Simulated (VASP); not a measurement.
Level of theory: PBE GGA, VASP's PBE PAW potentials (set 64) (plane waves; VASP).

The input files of a VASP run:

File KPOINTS:
```
Automatic mesh
0
gamma
  13 13 13
```

INCAR:
```
! general
SYSTEM  = NbN
PREC    = Accurate
ENCUT   = 520   ! plane-wave cut-off (eV)
LREAL   = .FALSE.   ! projection in real space or not
LASPH   = .TRUE.   ! aspherical one-centre terms

! electronic loop
EDIFF   = 1E-6   ! SCF stop (eV)
NELM    = 100   ! most electronic steps
ALGO    = Normal
LMAXMIX = 4

! smearing
ISMEAR  = 1
SIGMA   = 0.1   ! width (eV)

! functional
GGA     = PE   ! PBE

! ions
ISIF    = 2   ! forces and stress, cell fixed

! output
LWAVE   = .FALSE.
LCHARG  = .FALSE.
```

### POSCAR
```
NbN
1
    0.0000000000     2.2522550000     2.2508080000
    2.2153310000     0.0000000000     2.2508080000
    2.2153310000     2.2522550000     0.0000000000
Nb N
1 1
Direct
  0.0000000000   0.0000000000   0.0000000000
  0.4855750000   0.5144250000   0.5144250000
```

POTCAR, in this order: Nb_sv N (PBE.64 set). Program: vasp_std.

What VASP printed:

### OUTCAR
```
 ion  position               nearest neighbor table
   1  0.000  0.000  0.000-   2 2.15   2 2.25   2 2.25   2 2.25   2 2.25   2 2.28
   2  0.486  0.514  0.514-   1 2.15   1 2.25   1 2.25   1 2.25   1 2.25   1 2.28
  LATTYP: Found a face centered orthorhombic cell.
 ALAT       =     4.4306620000
 B/A-ratio  =     1.0160143112
 C/A-ratio  =     1.0166674867
 Subroutine PRICEL returns:
 Original cell was already a primitive cell.
 Subroutine GETGRP returns: Found  4 space group operations
The static configuration has the point symmetry C_2v.
The dynamic configuration has the point symmetry C_2v.
 Subroutine INISYM returns: Found  4 space group operations
 Subroutine IBZKPT returns following result:
 Found    343 irreducible k-points:

 Following reciprocal coordinates:
            Coordinates               Weight
  0.000000  0.000000  0.000000      1.000000
  0.076923 -0.000000  0.000000      8.000000
  0.153846  0.000000  0.000000      8.000000
  0.230769 -0.000000  0.000000      8.000000
  0.307692  0.000000  0.000000      8.000000
  0.384615 -0.000000  0.000000      8.000000
  0.461538  0.000000  0.000000      8.000000
  0.076923  0.076923  0.000000      2.000000
  0.153846  0.076923 -0.000000      8.000000
  0.230769  0.076923  0.000000      8.000000
  0.307692  0.076923  0.000000      8.000000
  0.384615  0.076923  0.000000      8.000000
  0.461538  0.076923 -0.000000      8.000000
 -0.461538  0.076923 -0.000000      8.000000
 -0.384615  0.076923  0.000000      8.000000
 -0.307692  0.076923 -0.000000      8.000000
 -0.230769  0.076923  0.000000      8.000000
 -0.153846  0.076923 -0.000000      8.000000
 -0.076923  0.076923 -0.000000      4.000000
  0.153846  0.153846  0.000000      2.000000
  0.230769  0.153846  0.000000      8.000000
  0.307692  0.153846  0.000000      8.000000
  0.384615  0.153846 -0.000000      8.000000
  0.461538  0.153846  0.000000      8.000000
 -0.461538  0.153846 -0.000000      8.000000
 -0.384615  0.153846 -0.000000      8.000000
 -0.307692  0.153846 -0.000000      8.000000
 -0.230769  0.153846  0.000000      8.000000
 -0.153846  0.153846 -0.000000      4.000000
  0.230769  0.230769  0.000000      2.000000
  0.307692  0.230769  0.000000      8.000000
  0.384615  0.230769  0.000000      8.000000
  0.461538  0.230769  0.000000      8.000000
 -0.461538  0.230769 -0.000000      8.000000
 -0.384615  0.230769  0.000000      8.000000
 -0.307692  0.230769 -0.000000      8.000000
 -0.230769  0.230769 -0.000000      4.000000
  0.307692  0.307692  0.000000      2.000000
  0.384615  0.307692  0.000000      8.000000
  0.461538  0.307692  0.000000      8.000000
   k-points           NKPTS =    343   k-points in BZ     NKDIM =    343   number of bands    NBANDS=     13
   number of dos      NEDOS =    301   number of ions     NIONS =      2
   total plane-waves  NPLWV =  13824
   dimension x,y,z NGX =    24 NGY =   24 NGZ =   24
   dimension x,y,z NGXF=    48 NGYF=   48 NGZF=   48
   ions per type =               1   1
   PREC   = accura    normal or accurate (medium, high low for compatibility)
   ISTART =      0    job   : 0-new  1-cont  2-samecut
   ICHARG =      2    charge: 1-file 2-atom 10-const
   ISPIN  =      1    spin polarized calculation?
   LNONCOLLINEAR =      F non collinear calculations
   LSORBIT =      F    spin-orbit coupling
   INIWAV =      1    electr: 0-lowe 1-rand  2-diag
   ENCUT  =  520.0 eV  38.22 Ry    6.18 a.u.   5.92  5.87  5.87*2*pi/ulx,y,z
   NELM   =    100;   NELMIN=  2; NELMDL= -5     # of ELM steps
   EDIFF  = 0.1E-05   stopping-criterion for ELM
   LREAL  =      F    real-space projection
...
```

File OSZICAR:
```
       N       E                     dE             d eps       ncg     rms          rms(c)
DAV:   1     0.169228587786E+03    0.16923E+03   -0.10434E+04  8931   0.145E+03
DAV:   2    -0.134746051281E+02   -0.18270E+03   -0.17660E+03 10466   0.498E+02
DAV:   3    -0.233597438860E+02   -0.98851E+01   -0.95366E+01 12571   0.986E+01
DAV:   4    -0.239426208045E+02   -0.58288E+00   -0.57949E+00 13488   0.239E+01
DAV:   5    -0.239655068682E+02   -0.22886E-01   -0.22860E-01 13148   0.361E+00    0.122E+01
DAV:   6    -0.206955354309E+02    0.32700E+01   -0.16655E+01 14514   0.380E+01    0.462E+00
DAV:   7    -0.205094197343E+02    0.18612E+00   -0.10350E+00 13468   0.108E+01    0.256E+00
DAV:   8    -0.204930784626E+02    0.16341E-01   -0.20032E-01 12389   0.498E+00    0.801E-01
DAV:   9    -0.204894512643E+02    0.36272E-02   -0.33857E-02 12352   0.204E+00    0.443E-01
DAV:  10    -0.204895413284E+02   -0.90064E-04   -0.21486E-03 13456   0.590E-01    0.141E-01
DAV:  11    -0.204894416323E+02    0.99696E-04   -0.71553E-04 12426   0.273E-01    0.398E-02
DAV:  12    -0.204894415752E+02    0.57094E-07   -0.41702E-05 11232   0.742E-02    0.719E-03
DAV:  13    -0.204894415869E+02   -0.11652E-07   -0.26926E-06 10097   0.230E-02
   1 F= -.20489442E+02 E0= -.20489648E+02  d E =0.619518E-03
```

File OUTCAR:
```
------------------------ aborting loop because EDIFF is reached ----------------------------------------
  FORCE on cell =-STRESS in cart. coord.  units (eV):
  Direction    XX          YY          ZZ          XY          YZ          ZX
  --------------------------------------------------------------------------------------
  Total       -0.5924909     -1.9921210     -1.9481269      0.0000000      0.0000000      0.0000000
  in kB      -42.2637102   -142.1024809   -138.9642865      0.0000000      0.0000000      0.0000000
  external PRESSURE =    -107.7768259 kB  Pullay stress =       0.0000000 kB
  volume of cell :       22.46
      direct lattice vectors                 reciprocal lattice vectors
     0.000000000  2.252255000  2.250808000    -0.225699907  0.221999729  0.222142448
     2.215331000  0.000000000  2.250808000     0.225699907 -0.221999729  0.222142448
     2.215331000  2.252255000  0.000000000     0.225699907  0.221999729 -0.222142448
  FREE ENERGIE OF THE ION-ELECTRON SYSTEM (eV)
  ---------------------------------------------------
  free  energy   TOTEN  =       -20.4894415869 eV

  energy  without entropy=      -20.4900611044  energy(sigma->0) =      -20.48964809
```
(Selected blocks of OUTCAR.)

File OUTCAR:
```
 val. band max:       13.0780109182   @ k =  -0.2308   0.0000   0.1538

 cond. band min:      13.1033997599   @ k =  -0.3846   0.2308   0.2308


 Fermi energy:        13.1022369077

 k-point     1 :       0.0000    0.0000    0.0000
  band No.  band energies     occupation
      1     -43.3599      2.00000
      2     -19.0659      2.00000
      3     -19.0655      2.00000
      4     -19.0654      2.00000
      5      -4.1606      2.00000
      6       9.7718      2.00000
      7       9.7728      2.00000
      8       9.8524      2.00000
      9      11.2964      2.00000
     10      11.3018      2.00000
     11      11.3342      2.00000
     12      12.8530      2.00240
     13      13.1337      0.49579

 k-point     2 :       0.0769   -0.0000    0.0000
  band No.  band energies     occupation
      1     -43.3540      2.00000
      2     -19.1184      2.00000
      3     -19.0709      2.00000
      4     -19.0693      2.00000
      5      -4.0459      2.00000
      6       9.0981      2.00000
      7       9.3412      2.00000
      8       9.5234      2.00000
      9      11.3964      2.00000
     10      11.4375      2.00000
     11      11.6342      2.00000
     12      13.4111     -0.00011
     13      13.6780     -0.00000

 k-point     3 :       0.1538    0.0000    0.0000
  band No.  band energies     occupation
      1     -43.3376      2.00000
      2     -19.2615      2.00000
      3     -19.0851      2.00000
      4     -19.0801      2.00000
      5      -3.7233      2.00000
      6       8.0010      2.00000
      7       8.5271      2.00000
      8       8.6492      2.00000
      9      11.8064      2.00000
     10      11.8342      2.00000
     11      12.0349      2.00000
     12      14.5978     -0.00000
     13      14.8587     -0.00000

 k-point     4 :       0.2308   -0.0000    0.0000
  band No.  band energies     occupation
      1     -43.3142      2.00000
      2     -19.4574      2.00000
      3     -19.1050      2.00000
...
```

The compound is NbN in the rock salt structure, the cubic δ form, which competes with hexagonal ones. The cell was not relaxed at this level, atoms are displaced from their ideal sites. VASP warned that the highest band is occupied, so more bands are needed.
